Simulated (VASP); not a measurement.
A convergence study with VASP on Sn (diamond): a few settings are varied, all else stays as given below, so the limit is that of these other settings. The cell's lengths are 1 % over those of the tabulated start and one atom is moved, so it is off equilibrium.

```yaml
crystal:
  lattice:
    - [0.00000, 3.27694, 3.27694]
    - [3.27694, 0.00000, 3.27694]
    - [3.27694, 3.27694, 0.00000]
  atoms:
    - { symbol: Sn, position: [0.00000, 0.00000, 0.00000] }
    - { symbol: Sn, position: [0.24075, 0.25925, 0.25925] }
```

Calculation: LDA (Ceperley-Alder, Perdew-Zunger), VASP's LDA PAW potentials (set 64) (plane waves; VASP 6.6.1). The last row used: LREAL = Auto, 600 eV cut-off, 6×6×6 Γ-centred mesh, Gaussian smearing of 0.050 eV, potentials Sn_d.

```csv
setting,E (eV/atom),pressure (GPa),largest force (eV/Å),plane waves
"ENCUT = 300, LREAL = .FALSE., PREC = Normal",-4.4416,-1.74,0.429,869
"ENCUT = 400, LREAL = .FALSE., PREC = Normal",-4.4412,-1.45,0.429,1303
"ENCUT = 500, LREAL = .FALSE., PREC = Normal",-4.4412,-1.43,0.429,1820
"ENCUT = 600, LREAL = .FALSE., PREC = Normal",-4.4412,-1.40,0.428,2397
"ENCUT = 300, LREAL = .FALSE., PREC = Accurate",-4.4415,-1.74,0.429,869
"ENCUT = 400, LREAL = .FALSE., PREC = Accurate",-4.4412,-1.45,0.428,1303
"ENCUT = 500, LREAL = .FALSE., PREC = Accurate",-4.4412,-1.43,0.429,1820
"ENCUT = 600, LREAL = .FALSE., PREC = Accurate",-4.4412,-1.40,0.428,2397
"ENCUT = 300, LREAL = Auto, PREC = Normal",-4.4419,-1.73,0.431,869
"ENCUT = 400, LREAL = Auto, PREC = Normal",-4.4419,-1.46,0.430,1303
"ENCUT = 500, LREAL = Auto, PREC = Normal",-4.4450,-1.48,0.420,1820
"ENCUT = 600, LREAL = Auto, PREC = Normal",-4.4439,-1.35,0.430,2397
"ENCUT = 300, LREAL = Auto, PREC = Accurate",-4.4425,-1.74,0.428,869
"ENCUT = 400, LREAL = Auto, PREC = Accurate",-4.4413,-1.44,0.429,1303
"ENCUT = 500, LREAL = Auto, PREC = Accurate",-4.4416,-1.41,0.430,1820
"ENCUT = 600, LREAL = Auto, PREC = Accurate",-4.4437,-1.38,0.430,2397
```

Left out are rungs that failed or repeat a setting and relaxations that didn't move; long series are thinned to 24 rows.

The compound is Sn in the diamond structure, grey tin, stable below 13 °C. The cell was not relaxed at this level, it is distorted from the ideal structure.
